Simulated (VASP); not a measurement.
# BaGeSe3 in VASP: notebook

The runs below take BaGeSe3 through single point, with LDA.

All numbers are computed with VASP 6.6.1; they aren't measurements. Logs are shortened: lines on timing, memory, paths and dates and some standing lists are left out, and cuts for length are marked.

### 1 The cell of the first run

Symmetry: Pm-3m, No. 221, cubic system. Conventional cell: a = 4.920 Å, b = 4.920 Å, c = 4.920 Å, α = 90.00°, β = 90.00°, γ = 90.00°. Within 4.6 Å of Ba (site symmetry m-3m) lie 12 Se at 3.48 Å and 8 Ge at 4.26 Å. Ge (site symmetry m-3m) has 6 Se at 2.46 Å within 3.2 Å. Within 3.2 Å of Se (site symmetry 4/mmm) lie 2 Ge at 2.46 Å.

### 2 Single point, LDA

INCAR

```
ALGO = Normal
EDIFF = 1E-6
ENCUT = 520
ISIF = 2
ISMEAR = 0
LASPH = T
LCHARG = F
LREAL = F
LWAVE = F
NBANDS = 29
NELM = 60
PREC = Accurate
SIGMA = 0.1
```

KPOINTS

```
k-points
0
Gamma
  4 4 4
```

POSCAR

```
BaGeSe3
1.0
    4.9196000000      0.0000000000      0.0000000000
    0.0000000000      4.9196000000      0.0000000000
    0.0000000000      0.0000000000      4.9196000000
Ba Ge Se
1 1 3
Direct
    0.0000000000      0.0000000000      0.0000000000
    0.5000000000      0.5000000000      0.5000000000
    0.5000000000      0.5000000000      0.0000000000
    0.5000000000      0.0000000000      0.5000000000
    0.0000000000      0.5000000000      0.5000000000
```

Potentials or basis: VASP PAW LDA potentials, release 64 (Ba_sv, Ge_d, Se).

The run is started by

```
$ cat potpaw_LDA.64/Ba_sv/POTCAR potpaw_LDA.64/Ge_d/POTCAR potpaw_LDA.64/Se/POTCAR > POTCAR
$ mpirun -np 1 vasp_std > vasp.out
```

OUTCAR:

```text
EDIFF = 1E-6
   ENCUT = 520
   ISIF = 2
   ISMEAR = 0
   LASPH = T
   LREAL = F
   NELM = 60
   PREC = Accurate

 ion  position               nearest neighbor table
   1  0.000  0.000  0.000-   3 3.48   4 3.48   5 3.48   4 3.48   5 3.48   3 3.48   5 3.48   5 3.48
                             3 3.48   4 3.48   4 3.48   3 3.48
   2  0.500  0.500  0.500-   3 2.46   4 2.46   5 2.46   3 2.46   4 2.46   5 2.46
   3  0.500  0.500  0.000-   2 2.46   2 2.46   1 3.48   1 3.48   1 3.48   1 3.48
   4  0.500  0.000  0.500-   2 2.46   2 2.46   1 3.48   1 3.48   1 3.48   1 3.48
   5  0.000  0.500  0.500-   2 2.46   2 2.46   1 3.48   1 3.48   1 3.48   1 3.48

  LATTYP: Found a simple cubic cell.
 ALAT       =     4.9196000000

  Lattice vectors:

 A1 = (   4.9196000000,   0.0000000000,   0.0000000000)
 A2 = (   0.0000000000,   4.9196000000,   0.0000000000)
 A3 = (   0.0000000000,   0.0000000000,   4.9196000000)

Analysis of symmetry for initial positions (statically):
=====================================================================
 Subroutine PRICEL returns:
 Original cell was already a primitive cell.

 Routine SETGRP: Setting up the symmetry group for a
 simple cubic supercell.

 Subroutine GETGRP returns: Found 48 space group operations
 (whereof 48 operations were pure point group operations)
 out of a pool of 48 trial point group operations.

The static configuration has the point symmetry O_h .

Analysis of symmetry for dynamics (positions and initial velocities):
=====================================================================
 Subroutine PRICEL returns:
 Original cell was already a primitive cell.

 Routine SETGRP: Setting up the symmetry group for a
 simple cubic supercell.

 Subroutine GETGRP returns: Found 48 space group operations
 (whereof 48 operations were pure point group operations)
 out of a pool of 48 trial point group operations.

The dynamic configuration has the point symmetry O_h .

 Subroutine INISYM returns: Found 48 space group operations
 (whereof 48 operations are pure point group operations),
 and found     1 'primitive' translations

----------------------------------------------------------------------------------------

                                     Primitive cell

  volume of cell :     119.0664

[... 77 lines left out ...]
   ENCUT  =  520.0 eV  38.22 Ry    6.18 a.u.   9.15  9.15  9.15*2*pi/ulx,y,z
   NELM   =     60;   NELMIN=  2; NELMDL= -5     # of ELM steps
   EDIFF  = 0.1E-05   stopping-criterion for ELM
   LREAL  =      F    real-space projection
   EDIFFG = 0.1E-04   stopping-criterion for IOM
   NSW    =      0    number of steps for IOM
   IBRION =     -1    ionic relax: 0-MD 1-quasi-New 2-CG
   NFREE  =      0    steps in history (QN), initial steepest desc. (CG)
   ISIF   =      2    stress and relaxation
   ISYM   =      2    0-nonsym 1-usesym 2-fastsym
   POTIM  = 0.5000    time-step for ionic-motion
   TEBEG  =    0.0;   TEEND  =   0.0 temperature during run
   PSTRESS=    0.0 pullay stress
   NELECT =      42.0000    total number of electrons
   NUPDOWN=      -1.0000    fix difference up-down
   EMIN   =  10.00;   EMAX   =-10.00  energy-range for DOS
   EFERMI =   0.00;   METHOD = LEGACY
   ISMEAR =     0;   SIGMA  =   0.10  broadening in eV -4-tet -1-fermi 0-gaus
   EFERMI_NEDOS =   21; number of points for ismear=-14 and -15
   IALGO  =     38    algorithm
   IMIX   =      4    mixing-type and parameters
     AMIX     =   0.40;   BMIX     =  1.00
     AMIX_MAG =   1.60;   BMIX_MAG =  1.00
  volume/ion in A,a.u.               =      23.81       160.70
  Fermi-wavevector in a.u.,A,eV,Ry     =   1.156720  2.185883 18.204602  1.338000
  Thomas-Fermi vector in A             =   2.293337
   LORBIT       =      0    0 simple, 1 ext, 2 COOP (PROOUT), +10 PAW based schemes
   GGA     = CA    functional components
   LHFCALC =     F    Hartree Fock is set to
   AEXX    =    0.0000 exact exchange contribution
   IVDW    =     0    specifies the selected vdW correction
   LEPSILON=     F    determine dielectric tensor
   LRPA    =     F    only Hartree local field effects (RPA)
 non-spin polarized calculation
 Gauss-broadening in eV      SIGMA  =   0.10
  energy-cutoff  :      520.00
  volume of cell :      119.07
 maximum number of plane-waves:      3220
 NGX is ok and might be reduce to    40
   NGX = 19   NGY = 19   NGZ = 19

 number of electron      42.0000006 magnetization

 Free energy of the ion-electron system (eV)
  ---------------------------------------------------
  ext. energy  EPLUGINS =         0.00000000
  ---------------------------------------------------
  free energy    TOTEN  =       -24.01784963 eV

  energy without entropy =      -23.99380440  energy(sigma->0) =      -24.00582702

 E-fermi :   3.8962     XC(G=0): -10.2528

 val. band max:        3.8948271712   @ k =   0.5000   0.2500   0.2500
 cond. band min:       3.9309596473   @ k =   0.2500   0.2500   0.0000
 fundamental gap:      0.0361324761
 Fermi energy:         3.8961737511

 k-point     1 :       0.0000    0.0000    0.0000
  band No.  band energies     occupation
      1     -22.8493      2.00000
      2     -20.8019      2.00000
      3     -20.8019      2.00000
      4     -20.7437      2.00000
      5     -20.7437      2.00000
      6     -20.7437      2.00000
[... 309 lines left out ...]
     28       8.2275      0.00000
     29       8.3720      0.00000

------------------------ aborting loop because EDIFF is reached ----------------------------------------

  FORCE on cell =-STRESS in cart. coord.  units (eV):
  Direction    XX          YY          ZZ          XY          YZ          ZX
  --------------------------------------------------------------------------------------
  -------------------------------------------------------------------------------------
  Total        3.3771820      3.3771820      3.3771820      0.0000000     -0.0000000     -0.0000000
  in kB       45.4439073     45.4439073     45.4439073      0.0000000     -0.0000000     -0.0000000
  external PRESSURE =      45.4439073 kB  Pullay stress =       0.0000000 kB

 VOLUME and BASIS-vectors are now :
 -----------------------------------------------------------------------------
  energy-cutoff  :      520.00
  volume of cell :      119.07
      direct lattice vectors                 reciprocal lattice vectors
     4.919600000  0.000000000  0.000000000     0.203268558  0.000000000  0.000000000
     0.000000000  4.919600000  0.000000000     0.000000000  0.203268558  0.000000000
     0.000000000  0.000000000  4.919600000     0.000000000  0.000000000  0.203268558

 POSITION                                       TOTAL-FORCE (eV/Angst)
 -----------------------------------------------------------------------------------
      0.00000      0.00000      0.00000         0.000000      0.000000      0.000000
      2.45980      2.45980      2.45980         0.000000      0.000000      0.000000
      2.45980      2.45980      0.00000         0.000000      0.000000      0.000000
      2.45980      0.00000      2.45980         0.000000      0.000000      0.000000
      0.00000      2.45980      2.45980         0.000000      0.000000      0.000000
 -----------------------------------------------------------------------------------
    total drift:                               -0.000000      0.000000     -0.000000

  FREE ENERGIE OF THE ION-ELECTRON SYSTEM (eV)
  ---------------------------------------------------
  free  energy   TOTEN  =       -24.0178496345 eV

  energy  without entropy=      -23.9938043998  energy(sigma->0) =      -24.00582702
```

stdout:

```text
POSCAR found type information on POSCAR BaGeSe
 POSCAR found :  3 types and       5 ions
 scaLAPACK will be used
 LDA part: xc-table for (Slater(with rela. corr.)+CA(PZ))
 , standard interpolation
 POSCAR, INCAR and KPOINTS ok, starting setup
 FFT: planning ... GRIDC
 FFT: planning ... GRID_SOFT
 FFT: planning ... GRID
 WAVECAR not read
 entering main loop
```

It took 13 s on 1 thread of Intel Xeon 6975P-C (Granite Rapids), shared host; peak memory 0.21 GiB.

What came out:

```yaml
Free_energy: -24.0178 eV
Pressure: 4.5 GPa
Band_gap_on_the_k_mesh: zero (band 21 reaches 4.70 eV, above the bottom of band 22 at 3.37 eV)
```

Levels at points of the mesh, in eV from the Fermi level:
```csv
k point,band 18,band 19,band 20,band 21,band 22,band 23,band 24,band 25
"(0.00, 0.00, 0.00)",-0.85,-0.85,-0.15,-0.15,-0.15,2.63,2.63,3.31
"(0.50, 0.00, 0.00)",-1.56,-1.56,-0.89,-0.89,1.30,2.64,4.03,5.37
"(0.50, 0.50, 0.00)",-1.60,-1.60,-0.63,0.60,2.31,2.82,2.82,4.59
"(0.50, 0.50, 0.50)",-0.58,0.80,0.80,0.80,2.22,2.22,2.22,4.09
```

Caveat: spin-orbit coupling is left out, which moves the levels of the heavy elements.

### 3 Single point, LDA

This run uses another cell than the first one, of 26.05 Å³/atom, 1.094 times its volume.

INCAR

```
SYSTEM = BaGeSe3
PREC = Accurate
ENCUT = 520
EDIFF = 1E-6
ISMEAR = 1
SIGMA = 0.15
LREAL = .FALSE.
LASPH = .TRUE.
NELM = 60
ALGO = Normal
ISIF = 2
LWAVE = .FALSE.
LCHARG = .FALSE.
NBANDS = 29
```

KPOINTS

```
regular mesh
0
G
  6 6 6
  0 0 0
```

POSCAR, as its differences from that of step 2:

```diff
@@ -2,5 +2,5 @@
 1.0
-    4.9196000000      0.0000000000      0.0000000000
-    0.0000000000      4.9196000000      0.0000000000
-    0.0000000000      0.0000000000      4.9196000000
+    5.1209474274      0.0000000000      0.0000000000
+    0.0000000000      5.1209474274      0.0000000000
+    0.0000000000      0.0000000000      4.9662366835
 Ba Ge Se
```

Potentials or basis: VASP PAW LDA potentials, release 64 (Ba_sv, Ge_d, Se).

The run is started by

```
$ cat potpaw_LDA.64/Ba_sv/POTCAR potpaw_LDA.64/Ge_d/POTCAR potpaw_LDA.64/Se/POTCAR > POTCAR
$ mpirun -np 1 vasp_std > vasp.out
```

Run time: 49 s. Hardware: 1 thread of Intel Xeon 6975P-C (Granite Rapids), shared host; peak memory 0.3 GiB.

It converged, with:

```yaml
Free_energy: -23.9488 eV
Pressure: -1.1 GPa
Band_gap_on_the_k_mesh: zero (band 21 reaches 3.86 eV, above the bottom of band 22 at 2.79 eV)
```

Stress tensor (GPa, compression positive):
```
-1.87  0.00  0.00
 0.00 -1.87  0.00
 0.00  0.00  0.44
```

Levels at points of the mesh, in eV from the Fermi level:
```csv
k point,band 18,band 19,band 20,band 21,band 22,band 23,band 24,band 25
"(0.00, 0.00, 0.00)",-0.91,-0.87,-0.41,-0.33,-0.33,2.46,2.62,3.15
"(0.50, 0.00, 0.00)",-1.50,-1.48,-0.99,-0.87,0.71,2.36,3.86,4.70
"(0.50, 0.50, 0.00)",-1.80,-1.80,-0.80,0.28,1.59,2.45,2.45,4.18
"(0.00, 0.00, 0.50)",-1.68,-1.68,-0.98,-0.98,1.10,2.50,3.80,4.99
"(0.50, 0.00, 0.50)",-1.62,-1.61,-0.78,0.40,1.96,2.33,2.62,4.37
"(0.50, 0.50, 0.50)",-0.74,0.47,0.56,0.56,1.70,1.70,2.13,3.59
```

Caveat: spin-orbit coupling is left out, which moves the levels of the heavy elements.

[end of part 1 of 2]
